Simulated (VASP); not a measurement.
These are HSE06 screened hybrid, VASP's PBE PAW potentials (set 64) (plane waves; VASP 6.6.1) settings. The plane-wave count and FFT grid follow from the cell, cutoff and precision setting, not from the functional's accuracy. The gamma-only program (vasp_gam) keeps and counts only half of the plane waves within the cutoff, since those at G and −G are complex conjugates.

VASP ran on this input.

KPOINTS:
```
Automatic mesh
0
gamma
 1 1 1
```

**POSCAR**
```
Al36N35
9.385770
  1.0000000000   0.0000000000   0.0000000000
 -0.5000000000   0.8660252702   0.0000000000
  0.0000000000   0.0000000000   1.0690566677
Al N
36 35
Cartesian
  0.1672590619   0.0949820393   0.2654044504
  0.0007442202   0.1937660160   0.5343896768
  0.1677058091   0.0990158985   0.7964038532
 -0.0000028341   0.1919585847   1.0690393942
  0.0038817555   0.3840621703   0.2696606364
 -0.1666863726   0.4814284195   0.5356046110
 -0.0026009646   0.3858917610   0.8049156607
 -0.1667829200   0.4803920739   0.0043024554
 -0.1668534206   0.6722397736   0.2675758586
 -0.3328257690   0.7696503730   0.5340720249
 -0.1663843117   0.6745547221   0.8021508342
 -0.3331200862   0.7706606968   0.0003119779
  0.4988085137   0.0949811765   0.2650952397
  0.3330209467   0.2066127124   0.5180314821
  0.4990681792   0.0990115919   0.7963413016
  0.3331411875   0.1907350387   1.0580256800
  0.3322499573   0.3687238474   0.2647547830
  0.1818824125   0.4835949228   0.5467651632
  0.3335734148   0.3908926989   0.7907247907
  0.1674832826   0.4802212968   1.0651951168
  0.1675714702   0.6697341775   0.2660109734
 -0.0001810866   0.7696401779   0.5337984876
  0.1651937308   0.6774389132   0.8050510435
 -0.0002288169   0.7706082746   0.0001383936
  0.8329180115   0.0957188650   0.2681663663
  0.6655734159   0.1939605561   0.5344219805
  0.8332853418   0.0973703224   0.8017619026
  0.6662219614   0.1920408153   1.0690339618
  0.6619507762   0.3842231641   0.2696995022
  0.4855156859   0.4843331561   0.5480671635
  0.6695901683   0.3860588249   0.8053859328
  0.4986652556   0.4802359583   1.0657997484
  0.4985953091   0.6697782316   0.2662769901
  0.3334339718   0.7692043128   0.5346279519
  0.5019444568   0.6778032426   0.8056516575
  0.3332116679   0.7707477103   0.0017178254
  0.1652103866   0.0959006202   0.4708498726
 -0.0002686092   0.1911835229   0.2045691739
  0.1645919843   0.0954244420   1.0004204729
 -0.0009523521   0.1940581771   0.7385579822
  0.0066413440   0.3867886446   0.4749931259
 -0.1670674948   0.4787061813   0.2089334835
 -0.0020759032   0.3839627683   1.0086969537
 -0.1665337599   0.4825533082   0.7396928978
 -0.1665428562   0.6733697778   0.4717403279
 -0.3343522087   0.7671152236   0.2044301727
 -0.1666603740   0.6730248227   1.0071961046
 -0.3320258731   0.7717564606   0.7382256577
  0.5010608775   0.0962149924   0.4705190550
  0.3329975451   0.1792482606   0.1873988341
  0.5017142669   0.0954098939   1.0003709303
  0.3333560188   0.1961321765   0.7310360972
  0.1680790548   0.4787079702   0.2003678628
  0.3331899762   0.3843561125   0.9999018965
  0.1588440746   0.4865194281   0.7506714697
  0.1671317267   0.6734703962   0.4698548585
  0.0006073073   0.7671450521   0.2043077875
  0.1668249262   0.6756645998   1.0082298358
 -0.0007896651   0.7717573090   0.7379875517
  0.8330691559   0.0976784201   0.4723947942
  0.6662104008   0.1913490719   0.2045339068
  0.8331043665   0.0964529764   1.0063858233
  0.6676048235   0.1942918602   0.7385972573
  0.6596816429   0.3870410479   0.4751503450
  0.4971596614   0.4784868798   0.2012381543
  0.6683323856   0.3841180716   1.0091429724
  0.5084071038   0.4869318962   0.7517167116
  0.4998972660   0.6737254309   0.4701678148
  0.3330677406   0.7695407396   0.2053340187
  0.4997542154   0.6757359894   1.0087841745
  0.3335474633   0.7711812428   0.7397567975
```

INCAR:
```
! general
SYSTEM    =  Al36N35
PREC      =  Normal
ENCUT     =  400
LREAL     =  Auto
LASPH     =  .TRUE.
ISYM      =  0
NELECT    =  284.0

! electronic loop
EDIFF     =  1E-5   ! SCF stop (eV)
NELM      =  50   ! most electronic steps
NELMIN    =  4
ALGO      =  Normal   ! blocked Davidson

! smearing
ISMEAR    =  0   ! Gaussian
SIGMA     =  0.05   ! width (eV)

! functional
GGA       =  PE   ! PBE
LHFCALC   =  .TRUE.
AEXX      =  0.25
HFSCREEN  =  0.2
PRECFOCK  =  Fast

! ions
ISIF      =  0

! output
LWAVE     =  .FALSE.
LCHARG    =  .FALSE.
```

POTCAR, in this order: Al N (PBE.64 set). Program: vasp_gam. Read from the step before: WAVECAR.

What will the output report for the largest plane-wave count and the FFT grid (NGX, NGY, NGZ)?

| Property | Value |
|---|---|
| largest plane-wave count | 7001 |
| FFT grid (NGX, NGY, NGZ) | 48 × 48 × 50 |

The cell is a supercell of wurtzite AlN with one nitrogen vacancy, charge -1. The cell's shape comes from a PBE relaxation. The run is not spin-polarised, so no state with unpaired spins was tried.
